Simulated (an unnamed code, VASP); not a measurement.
# Zn2Re (Zn-Re-Zn stack, (100) layers): VASP beside the unnamed code, part 2 of 2

One calculation is typed for both programs; each brings its own data sets. How far apart do they land? The cell is taken from a series of runs on this material, whose earlier steps may have relaxed, scaled, displaced or heated it; both programs get it as it stands.

VASP 6.6.1 and the unnamed code.

So far: The structure; the unnamed code: zone-centre phonons, PBE.

## 3. VASP: zone-centre phonons, PBE

Level of this step: PBE; plane waves and PAW (Zn, Re) (VASP).

The same cell, functional, mesh and smearing now go to VASP, with its own data sets.

Lines of VASP's logs that name or quote its potential files are left out.

INCAR reads:

```
SYSTEM = Zn2Re
PREC = Accurate
ENCUT = 600
EDIFF = 1E-08
NELM = 120
ISMEAR = 1
SIGMA = 0.2
LREAL = .FALSE.
ALGO = Normal
GGA = PE
NBANDS = 21
LASPH = .TRUE.
LORBIT = 11
LWAVE = .FALSE.
LCHARG = .FALSE.
ISIF = 2
IBRION = 8
GGA_COMPAT = .FALSE.
NELMDL = -8
KPAR = 2
```

POSCAR reads:

```
Zn2Re
1.0
    2.5829743333      0.0000000000      0.0000000000
    0.0000000000      2.5829743333      0.0000000000
    0.0000000000      0.0000000000     31.5776804790
Zn Re
2 1
Direct
    0.0000000000      0.0000000000      0.1678969209
    0.0000000000      0.0000000000      0.3036019281
    0.5000000000      0.5000000000      0.2357494245
```

KPOINTS reads:

```
Automatic mesh
0
Gamma
6 6 1
0 0 0
```

PAW data sets: Zn and Re (PBE family, release 64).

Launch:

```sh
> mpirun -np 2 vasp_std
```

Numbers of over 12 decimals in the logs are rounded to 6 here.

Output:

```text
[banner, memory and clock lines left out]
running    2 mpi-ranks, on    1 nodes
 distrk:  each k-point on    1 cores,    2 groups
 distr:  one band on    1 cores,    1 groups

 POSCAR found type information on POSCAR ZnRe
 POSCAR found :  2 types and       3 ions
 LDA part: xc-table for (Slater+PW92), standard interpolation
 POSCAR, INCAR and KPOINTS ok, starting setup
 FFT: planning ... GRIDC
 FFT: planning ... GRID_SOFT
 FFT: planning ... GRID
 WAVECAR not read
 entering main loop
       N       E                     dE             d eps       ncg     rms          rms(c)
DAV:   1     0.158472460796E+03    0.15847E+03   -0.14190E+04   614   0.143E+03
DAV:   2    -0.392736196275E+01   -0.16240E+03   -0.15655E+03   676   0.328E+02
DAV:   3    -0.133751976901E+02   -0.94478E+01   -0.92803E+01   642   0.962E+01
DAV:   4    -0.136277119945E+02   -0.25251E+00   -0.22115E+00   586   0.102E+01
DAV:   5    -0.136957473445E+02   -0.68035E-01   -0.55006E-01   706   0.239E+00
DAV:   6    -0.137081396971E+02   -0.12392E-01   -0.12462E-01   580   0.956E-01
DAV:   7    -0.137082391275E+02   -0.99430E-04   -0.99437E-04   642   0.647E-02
DAV:   8    -0.137082542221E+02   -0.15095E-04   -0.15094E-04   553   0.196E-02    0.252E+01
DAV:   9    -0.130669223085E+02    0.64133E+00   -0.17647E+00   704   0.359E+01    0.129E+01
DAV:  10    -0.133678393805E+02   -0.30092E+00   -0.31411E+00   755   0.383E+01    0.486E+00
DAV:  11    -0.128829370296E+02    0.48490E+00   -0.11938E+00   750   0.373E+01    0.173E+00
DAV:  12    -0.128669711755E+02    0.15966E-01   -0.15808E-01   695   0.533E+00    0.325E-01
DAV:  13    -0.128666196188E+02    0.35156E-03   -0.10027E-02   619   0.814E-01    0.154E-01
DAV:  14    -0.128664099567E+02    0.20966E-03   -0.96112E-04   714   0.486E-01    0.521E-02
[...]
DAV:  19    -0.128664674818E+02   -0.12636E-04   -0.80337E-07   595   0.121E-02    0.151E-03
DAV:  20    -0.128664828065E+02   -0.15325E-04   -0.12528E-06   517   0.473E-03    0.603E-04
DAV:  21    -0.128664870381E+02   -0.42316E-05   -0.18810E-07   489   0.193E-03    0.320E-04
DAV:  22    -0.128664900119E+02   -0.29738E-05   -0.19441E-07   400   0.218E-03    0.381E-04
DAV:  23    -0.128664901876E+02   -0.17567E-06   -0.19751E-08   407   0.174E-03    0.233E-04
DAV:  24    -0.128664903657E+02   -0.17813E-06   -0.12768E-08   320   0.121E-03    0.278E-04
DAV:  25    -0.128664903860E+02   -0.20273E-07   -0.47335E-09   349   0.128E-03    0.152E-04
DAV:  26    -0.128664903821E+02    0.38740E-08   -0.17426E-09   268   0.601E-04
   1 F= -.12866490E+02 E0= -.12858141E+02  d E =-.250470E-01
 Linear response reoptimize wavefunctions to high precision
DAV:   1    -0.128664903771E+02    0.49658E-08   -0.28287E-09   351   0.883E-04
DAV:   2    -0.128664903771E+02    0.65484E-10   -0.69682E-10   295   0.257E-04
 Linear response DOF=           4
 Linear response progress:
  Degree of freedom:   1/  4
       N       E                     dE             d eps       ncg     rms          rms(c)
RMM:   1    -0.201071864212E+00   -0.20107E+00    0.77324E-03  1170   0.234E+00
RMM:   2    -0.201952034562E+00   -0.88017E-03   -0.21928E-03  1158   0.508E-01    0.411E-02
RMM:   3    -0.201695212869E+00    0.25682E-03   -0.93971E-05  1301   0.770E-02    0.256E-02
RMM:   4    -0.201332686861E+00    0.36253E-03   -0.32037E-05  1369   0.417E-02    0.628E-03
RMM:   5    -0.201328895794E+00    0.37911E-05   -0.32943E-06  1385   0.154E-02    0.264E-03
RMM:   6    -0.201337741037E+00   -0.88452E-05   -0.26923E-07  1337   0.504E-03    0.103E-03
RMM:   7    -0.201334810253E+00    0.29308E-05   -0.76877E-08  1436   0.176E-03    0.277E-04
RMM:   8    -0.201334340626E+00    0.46963E-06   -0.18632E-08  1465   0.511E-04    0.109E-04
RMM:   9    -0.201334463824E+00   -0.12320E-06   -0.63008E-08  1466   0.220E-04    0.298E-05
RMM:  10    -0.201334396020E+00    0.67804E-07   -0.53219E-09  1372   0.856E-05    0.199E-05
RMM:  11    -0.201334329346E+00    0.66674E-07    0.66359E-09  1365   0.501E-05    0.810E-06
RMM:  12    -0.201334277037E+00    0.52309E-07   -0.78104E-09  1447   0.234E-05    0.246E-06
RMM:  13    -0.201334282727E+00   -0.56902E-08   -0.38052E-09  1388   0.123E-05    0.951E-07
 first order change of Fermi-energy  -0.68133E-04
 force on displaced ion       1 direction 1 :  -1.048   0.000   0.009
 Linear response progress:
  Degree of freedom:   2/  4
       N       E                     dE             d eps       ncg     rms          rms(c)
RMM:   1    -0.234508753560E+00   -0.23451E+00   -0.18652E-02   608   0.518E+00
RMM:   2    -0.233479189942E+00    0.10296E-02   -0.12436E-02   797   0.995E-01    0.158E-01
RMM:   3    -0.233783560795E+00   -0.30437E-03   -0.10103E-03   759   0.336E-01    0.204E-01
RMM:   4    -0.233654685756E+00    0.12888E-03   -0.91998E-05   783   0.850E-02    0.169E-01
RMM:   5    -0.233336262469E+00    0.31842E-03   -0.10883E-04   821   0.149E-01    0.131E-02
RMM:   6    -0.233326830863E+00    0.94316E-05   -0.14289E-05   772   0.323E-02    0.849E-03
RMM:   7    -0.233319747004E+00    0.70839E-05    0.25329E-06   834   0.130E-02    0.680E-03
RMM:   8    -0.233314471914E+00    0.52751E-05   -0.34277E-07   770   0.614E-03    0.510E-03
RMM:   9    -0.233309346098E+00    0.51258E-05   -0.67209E-07   763   0.984E-03    0.158E-03
RMM:  10    -0.233310355082E+00   -0.10090E-05   -0.44072E-07   872   0.219E-03    0.641E-04
RMM:  11    -0.233310161499E+00    0.19358E-06    0.62518E-08   809   0.129E-03    0.144E-04
RMM:  12    -0.233309783467E+00    0.37803E-06   -0.39456E-08   888   0.367E-04    0.663E-05
RMM:  13    -0.233309799607E+00   -0.16140E-07   -0.44369E-09   826   0.191E-04    0.276E-05
RMM:  14    -0.233309942932E+00   -0.14333E-06   -0.61863E-09   944   0.727E-05    0.220E-05
RMM:  15    -0.233310062256E+00   -0.11932E-06    0.73296E-09   863   0.718E-05    0.218E-05
RMM:  16    -0.233310154107E+00   -0.91851E-07   -0.30588E-08   887   0.727E-05    0.182E-05
RMM:  17    -0.233310108238E+00    0.45868E-07   -0.11873E-07   789   0.619E-05    0.755E-06
RMM:  18    -0.233310135942E+00   -0.27703E-07   -0.14752E-08   821   0.276E-05    0.634E-06
RMM:  19    -0.233310141845E+00   -0.59035E-08    0.99179E-09   832   0.133E-05    0.239E-06
 first order change of Fermi-energy   0.49358E+00
 force on displaced ion       1 direction 3 :  -0.000  -0.000  -3.468
 Linear response progress:
  Degree of freedom:   3/  4
       N       E                     dE             d eps       ncg     rms          rms(c)
RMM:   1    -0.850301768617E-01   -0.85030E-01   -0.39342E+00   784   0.918E+01
RMM:   2    -0.147012856072E+00   -0.61983E-01   -0.69213E-02  1243   0.140E+00    0.117E-01
RMM:   3    -0.146561103319E+00    0.45175E-03   -0.19015E-03  1377   0.238E-01    0.759E-02
RMM:   4    -0.146063037509E+00    0.49807E-03   -0.67181E-04  1357   0.168E-01    0.142E-02
RMM:   5    -0.146095038700E+00   -0.32001E-04   -0.47205E-05  1448   0.402E-02    0.854E-03
RMM:   6    -0.146108890260E+00   -0.13852E-04   -0.72602E-06  1392   0.178E-02    0.270E-03
RMM:   7    -0.146111661480E+00   -0.27712E-05   -0.18746E-06  1392   0.806E-03    0.135E-03
RMM:   8    -0.146110522969E+00    0.11385E-05   -0.28879E-07  1400   0.330E-03    0.338E-04
RMM:   9    -0.146108327224E+00    0.21957E-05   -0.86443E-08  1573   0.967E-04    0.951E-05
RMM:  10    -0.146108579517E+00   -0.25229E-06    0.28469E-08  1419   0.389E-04    0.546E-05
RMM:  11    -0.146108632973E+00   -0.53457E-07    0.17560E-08  1454   0.155E-04    0.348E-05
RMM:  12    -0.146108692830E+00   -0.59856E-07    0.10811E-08  1451   0.924E-05    0.107E-05
RMM:  13    -0.146108705384E+00   -0.12554E-07    0.11517E-08  1436   0.372E-05    0.211E-06
RMM:  14    -0.146108697207E+00    0.81765E-08    0.34946E-09  1265   0.189E-05    0.156E-06
 first order change of Fermi-energy  -0.16588E-02
 force on displaced ion       3 direction 1 :  -1.938   0.000  -0.000
 Linear response progress:
  Degree of freedom:   4/  4
       N       E                     dE             d eps       ncg     rms          rms(c)
RMM:   1    -0.162548044918E+00   -0.16255E+00   -0.46066E+00   547   0.964E+01
RMM:   2    -0.231586044134E+00   -0.69038E-01   -0.12183E-01   747   0.206E+00    0.156E-01
RMM:   3    -0.227414956553E+00    0.41711E-02   -0.10984E-02   892   0.432E-01    0.892E-02
RMM:   4    -0.226738121973E+00    0.67683E-03   -0.99682E-04   903   0.151E-01    0.172E-02
RMM:   5    -0.226720608100E+00    0.17514E-04   -0.37615E-04   916   0.632E-02    0.168E-02
RMM:   6    -0.226711303758E+00    0.93043E-05   -0.78823E-05   933   0.328E-02    0.385E-03
RMM:   7    -0.226700738694E+00    0.10565E-04   -0.23946E-05   931   0.105E-02    0.205E-03
RMM:   8    -0.226697888578E+00    0.28501E-05   -0.68767E-06   953   0.423E-03    0.625E-04
RMM:   9    -0.226693802345E+00    0.40862E-05   -0.35391E-06   935   0.251E-03    0.196E-04
RMM:  10    -0.226692279453E+00    0.15229E-05   -0.85547E-07   944   0.879E-04    0.135E-04
RMM:  11    -0.226692088783E+00    0.19067E-06   -0.82857E-08   922   0.302E-04    0.716E-05
RMM:  12    -0.226691652822E+00    0.43596E-06   -0.76451E-07   926   0.396E-04    0.578E-05
RMM:  13    -0.226691807373E+00   -0.15455E-06   -0.73905E-07   971   0.207E-04    0.159E-05
RMM:  14    -0.226691907356E+00   -0.99983E-07    0.10621E-06   959   0.104E-04    0.117E-05
RMM:  15    -0.226691913024E+00   -0.56677E-08   -0.44108E-07   953   0.713E-05    0.817E-06
RMM:  16    -0.226691879839E+00    0.33185E-07    0.40911E-07   953   0.393E-05    0.471E-06
RMM:  17    -0.226691853525E+00    0.26314E-07   -0.39195E-07   949   0.334E-05    0.559E-06
RMM:  18    -0.226691857526E+00   -0.40014E-08    0.12082E-07   967   0.354E-05    0.299E-06
RMM:  19    -0.226691867623E+00   -0.10097E-07   -0.23369E-07   940   0.201E-05    0.108E-06
RMM:  20    -0.226691866007E+00    0.16165E-08    0.84768E-08   918   0.139E-05    0.728E-07
 first order change of Fermi-energy   0.12837E-04
 force on displaced ion       3 direction 3 :  -0.000   0.000  -7.369
 Linear response finished
```

OUTCAR, selected parts (step 3):

```text
ion  position               nearest neighbor table
   1  0.000  0.000  0.168-   3 2.82   3 2.82   3 2.82   3 2.82
   2  0.000  0.000  0.304-   3 2.82   3 2.82   3 2.82   3 2.82
   3  0.500  0.500  0.236-   1 2.82   2 2.82   1 2.82   2 2.82   1 2.82   2 2.82   1 2.82   2 2.82

  LATTYP: Found a simple tetragonal cell.
 ALAT       =     2.5829743333
 C/A-ratio  =    12.2253171748

 Subroutine GETGRP returns: Found 16 space group operations
 (whereof  8 operations were pure point group operations)

The static configuration has the point symmetry C_4v.
 The point group associated with its full space group is D_4h.

 Found     10 irreducible k-points:

   k-points           NKPTS =     10   k-points in BZ     NKDIM =     10   number of bands    NBANDS=     21

   dimension x,y,z NGX =    24 NGY =   24 NGZ =  252
   dimension x,y,z NGXF=    48 NGYF=   48 NGZF=  504

   ENCUT  =  600.0 eV  44.10 Ry    6.64 a.u.   5.16  5.16 63.07*2*pi/ulx,y,z

   NELECT =      31.0000    total number of electrons

 k-points in reciprocal lattice and weights: Automatic mesh
   0.00000000  0.00000000  0.00000000       0.028
   0.16666667  0.00000000  0.00000000       0.111
   0.33333333  0.00000000  0.00000000       0.111
   0.50000000  0.00000000  0.00000000       0.056
   0.16666667  0.16666667  0.00000000       0.111
   0.33333333  0.16666667  0.00000000       0.222
   0.50000000  0.16666667  0.00000000       0.111
   0.33333333  0.33333333  0.00000000       0.111
   0.50000000  0.33333333  0.00000000       0.111
   0.50000000  0.50000000  0.00000000       0.028

 average (electrostatic) potential at core
       1 -42.3759       2 -42.3758       3 -50.1252

  Total        0.2360423      0.2360423     -0.1502388      0.0000000      0.0000000      0.0000000
  in kB        1.7950641      1.7950641     -1.1425425      0.0000000      0.0000000      0.0000000
  external PRESSURE =       0.8158619 kB  Pullay stress =       0.0000000 kB

  energy-cutoff  :      600.00
  volume of cell :      210.68
      direct lattice vectors                 reciprocal lattice vectors
     2.582974333  0.000000000  0.000000000     0.387150576  0.000000000  0.000000000
     0.000000000  2.582974333  0.000000000     0.000000000  0.387150576  0.000000000
     0.000000000  0.000000000 31.577680479     0.000000000  0.000000000  0.031667937

 POSITION                                       TOTAL-FORCE (eV/Angst)
 -----------------------------------------------------------------------------------
      0.00000      0.00000      5.30180         0.000000      0.000000      0.031983
      0.00000      0.00000      9.58704         0.000000      0.000000     -0.031983
      1.29149      1.29149      7.44442         0.000000     -0.000000     -0.000000
 -----------------------------------------------------------------------------------
    total drift:                                0.000000     -0.000000      0.000352

 Eigenvectors and eigenvalues of the dynamical matrix
 ----------------------------------------------------

   1 f  =    4.819119 THz    30.279418 2PiTHz  160.748506 cm-1    19.930266 meV
             X         Y         Z           dx          dy          dz
      0.000000  0.000000  5.301795     0.000000   -0.000000    0.540150
      0.000000  0.000000  9.587045     0.000000   -0.000000    0.540150
      1.291487  1.291487  7.444420    -0.000000    0.000000   -0.645350

   2 f  =    3.517075 THz    22.098435 2PiTHz  117.317000 cm-1    14.545448 meV
             X         Y         Z           dx          dy          dz
      0.000000  0.000000  5.301795    -0.000000    0.000000   -0.707107
      0.000000  0.000000  9.587045    -0.000000   -0.000000    0.707107
      1.291487  1.291487  7.444420     0.000000   -0.000000   -0.000000

   3 f  =    2.441902 THz    15.342925 2PiTHz   81.453097 cm-1    10.098892 meV
             X         Y         Z           dx          dy          dz
      0.000000  0.000000  5.301795     0.111821   -0.523576   -0.000000
      0.000000  0.000000  9.587045     0.111821   -0.523576    0.000000
      1.291487  1.291487  7.444420    -0.136437    0.638837    0.000000

   4 f  =    2.441902 THz    15.342925 2PiTHz   81.453097 cm-1    10.098892 meV
             X         Y         Z           dx          dy          dz
      0.000000  0.000000  5.301795     0.523576    0.111821   -0.000000
      0.000000  0.000000  9.587045     0.523576    0.111821    0.000000
      1.291487  1.291487  7.444420    -0.638837   -0.136437   -0.000000

   5 f  =    2.100857 THz    13.200074 2PiTHz   70.077047 cm-1     8.688443 meV
             X         Y         Z           dx          dy          dz
      0.000000  0.000000  5.301795     0.026364   -0.706615   -0.000000
      0.000000  0.000000  9.587045    -0.026364    0.706615    0.000000
      1.291487  1.291487  7.444420     0.000000    0.000000    0.000000

   6 f  =    2.100857 THz    13.200074 2PiTHz   70.077047 cm-1     8.688443 meV
             X         Y         Z           dx          dy          dz
      0.000000  0.000000  5.301795     0.706615    0.026364   -0.000000
      0.000000  0.000000  9.587045    -0.706615   -0.026364    0.000000
      1.291487  1.291487  7.444420    -0.000000    0.000000    0.000000

   7 f/i=    0.019097 THz     0.119989 2PiTHz    0.637002 cm-1     0.078978 meV
             X         Y         Z           dx          dy          dz
      0.000000  0.000000  5.301795     0.000000   -0.000000   -0.456331
      0.000000  0.000000  9.587045     0.000000   -0.000000   -0.456331
      1.291487  1.291487  7.444420     0.000000   -0.000000   -0.763887

   8 f/i=    0.035027 THz     0.220078 2PiTHz    1.168358 cm-1     0.144858 meV
             X         Y         Z           dx          dy          dz
      0.000000  0.000000  5.301795    -0.005936    0.461875   -0.000000
      0.000000  0.000000  9.587045    -0.005936    0.461875   -0.000000
      1.291487  1.291487  7.444420    -0.009729    0.757085   -0.000000

   9 f/i=    0.035027 THz     0.220078 2PiTHz    1.168358 cm-1     0.144858 meV
             X         Y         Z           dx          dy          dz
      0.000000  0.000000  5.301795     0.461875    0.005936   -0.000000
      0.000000  0.000000  9.587045     0.461875    0.005936   -0.000000
      1.291487  1.291487  7.444420     0.757085    0.009729   -0.000000

 ELASTIC MODULI CONTR FROM IONIC RELAXATION (kBar)
 Direction    XX          YY          ZZ          XY          YZ          ZX
 --------------------------------------------------------------------------------
 XX        -250.1393   -250.1393   -253.0113      0.0000      0.0000     -0.0000
 YY        -250.1393   -250.1393   -253.0113      0.0000      0.0000     -0.0000
 ZZ        -253.0113   -253.0113   -255.9163      0.0000      0.0000     -0.0000
 XY           0.0000      0.0000      0.0000      0.0000      0.0000      0.0000
 YZ           0.0000      0.0000      0.0000      0.0000   -102.9704      0.0000
 ZX          -0.0000     -0.0000     -0.0000      0.0000      0.0000   -116.4729
 --------------------------------------------------------------------------------
```

The data set Re keeps the semicore shell frozen, which is cheaper and a little less accurate.

## 4. Comparison

Known differences besides the potentials themselves: the unnamed code cuts the interaction across the vacuum, VASP repeats the sheet without a dipole correction; VASP's run holds the zone centre alone; the data sets hold 39 valence electrons in the unnamed code (on its default PAW (the set named soft_2) files) and 31 in VASP; the cutoff is 420 eV in the unnamed code and 600 eV in VASP. Total energies have different zeros and are not compared.

Both answers:

```
                  quantity  unnamed  VASP  difference
optical mode 1 to 2 (cm⁻¹)    74.0   70.1     +5.64 %
optical mode 3 to 4 (cm⁻¹)    81.8   81.5     +0.46 %
     optical mode 5 (cm⁻¹)   118.5  117.3     +1.03 %
     optical mode 6 (cm⁻¹)   157.4  160.7     -2.08 %
```

Modes are paired by rising frequency, not by their patterns, so a pair may set unlike modes beside each other; they are those without the splitting of longitudinal modes. Where the cell holds vacuum, a pressure given here is an average over it and none of the material.

## 5. Summary of results

```
r.m.s. difference of the optical zone-centre modes, each program's sorted by frequency (zone-centre phonons, PBE) : 2.7 cm⁻¹
difference in optical mode 1 to 2 (zone-centre phonons, PBE)                                                      : +5.6 %
```

What this shows: The r.m.s. difference of the optical zone-centre modes, each program's sorted by frequency is 2.7 cm⁻¹ (zone-centre phonons, PBE). The data sets hold unlike numbers of valence electrons (39 in the unnamed code and 31 in VASP), so part of the differences may come from the potentials. Among the rows given in per cent, the largest difference of the zone-centre phonons, PBE pair is in optical mode 1 to 2, +5.6 %. Such differences can come from data sets, numerical settings and the points named under the comparisons, not from the functional's error against experiment.

[Lines on the potential files, build, host, timing and source positions are cut from VASP's logs without a mark.]

[Logs are printed without paths, hosts, clocks, repeated set-up lines and the standing remarks that a program may print on its own settings, such as how far it seeks lower states.]

[Hosts, paths, dates, database ids (printed as entryN), source tags and the programs' standing remarks are cut or masked in the printed files.]

[VASP runs that did not converge can be left out without a line of their own.]
